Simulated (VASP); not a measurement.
Level of theory: AM05 GGA, VASP's PBE PAW potentials (set 64) (plane waves; VASP).

VASP ran on this input.

INCAR:
```
GGA = AM   # AM05
LREAL = F
NELM = 100   # most electronic steps
EDIFF = 1E-7   # SCF stop (eV)
LMAXMIX = 4
LCHARG = F
PREC = Accurate
SYSTEM = Zn
SIGMA = 0.05   # width (eV)
ICHARG = 11
ISMEAR = 0
LORBIT = 11   # lm-projected
ALGO = Normal   # blocked Davidson
LASPH = T   # aspherical one-centre terms
ENCUT = 520
LWAVE = F
```

File KPOINTS:
```
k-points along high-symmetry lines
10
Line-mode
Reciprocal
  0.000000   0.000000   0.000000 ! GAMMA
 -0.000000   0.500000   0.000000 ! M

 -0.000000   0.500000   0.000000 ! M
 -0.333333   0.666667   0.000000 ! K

 -0.333333   0.666667   0.000000 ! K
  0.000000   0.000000   0.000000 ! GAMMA

  0.000000   0.000000   0.000000 ! GAMMA
  0.000000   0.000000   0.500000 ! A

  0.000000   0.000000   0.500000 ! A
 -0.000000   0.500000   0.500000 ! L

 -0.000000   0.500000   0.500000 ! L
 -0.333333   0.666667   0.500000 ! H

 -0.333333   0.666667   0.500000 ! H
  0.000000   0.000000   0.500000 ! A

 -0.000000   0.500000   0.500000 ! L
 -0.000000   0.500000   0.000000 ! M

 -0.333333   0.666667   0.500000 ! H
 -0.333333   0.666667   0.000000 ! K
```

**POSCAR**
```
Zn
1.0
  1.3227781125  -2.2911193162   0.0000000000
  1.3227781125   2.2911193162   0.0000000000
  0.0000000000   0.0000000000   4.6414605859
Zn
2
Cartesian
  1.3227781125   0.7637079661   1.1603651465
  1.3227781125  -0.7637079661   3.4810954394
```

POTCAR, in this order: Zn (PBE.64 set). Program: vasp_std. Read from the step before: CHGCAR.

What VASP printed:

OSZICAR:
```
       N       E                     dE             d eps       ncg     rms          rms(c)
DAV:   1     0.949195619020E+02    0.94920E+02   -0.12968E+04  2928   0.244E+03
DAV:   2     0.947932676371E+00   -0.93972E+02   -0.91945E+02  2920   0.302E+02
DAV:   3    -0.170123825255E+01   -0.26492E+01   -0.26455E+01  3568   0.613E+01
DAV:   4    -0.170829380215E+01   -0.70555E-02   -0.70553E-02  3464   0.319E+00
DAV:   5    -0.170830406288E+01   -0.10261E-04   -0.10261E-04  3504   0.101E-01
DAV:   6    -0.170830409352E+01   -0.30646E-07   -0.30777E-07  3384   0.502E-03
   1 F= -.17083041E+01 E0= -.17078240E+01  d E =-.960261E-03
```

**OUTCAR**
```
 val. band max:        3.4926840092   @ k =  -0.3333   0.6667   0.1667

 cond. band min:       3.6163028446   @ k =  -0.3333   0.6667   0.2778



 k-point     1 :       0.0000    0.0000    0.0000
  band No.  band energies     occupation
      1      -7.4985      2.00000
      2      -5.3100      2.00000
      3      -4.4902      2.00000
      4      -4.3097      2.00000
      5      -4.3097      2.00000
      6      -4.2334      2.00000
      7      -4.2334      2.00000
      8      -3.9588      2.00000
      9      -3.9588      2.00000
     10      -3.6464      2.00000
     11      -3.6464      2.00000
     12      -0.2360      2.00000
     13       1.2954      2.00000
     14      19.9777      0.00000
     15      20.8285      0.00000
     16      20.8291      0.00000

 k-point     2 :       0.0000    0.0556    0.0000
  band No.  band energies     occupation
      1      -7.4061      2.00000
      2      -5.2712      2.00000
      3      -4.4856      2.00000
      4      -4.3146      2.00000
      5      -4.2869      2.00000
      6      -4.2433      2.00000
      7      -4.2123      2.00000
      8      -3.9784      2.00000
      9      -3.9692      2.00000
     10      -3.7084      2.00000
     11      -3.6438      2.00000
     12      -0.0762      2.00000
     13       1.3432      2.00000
     14      19.0677      0.00000
     15      19.9000      0.00000
     16      20.0777      0.00000

 k-point     3 :       0.0000    0.1111    0.0000
  band No.  band energies     occupation
      1      -7.1320      2.00000
      2      -5.1652      2.00000
      3      -4.4836      2.00000
      4      -4.3200      2.00000
      5      -4.2606      2.00000
      6      -4.2208      2.00000
      7      -4.1511      2.00000
      8      -4.0503      2.00000
      9      -3.9981      2.00000
     10      -3.8458      2.00000
     11      -3.6375      2.00000
     12       0.3688      2.00000
     13       1.4926      2.00000
     14      16.3982      0.00000
...
```

The density is held fixed in this step, so its total energy and stress have no physical meaning. Zn is a metal: the printed band max and min are only the highest filled and lowest empty levels at the sampled k-points, not the edges of a gap.

The compound is Zn in the hcp structure. It was relaxed first, which changed the volume by -7 %.
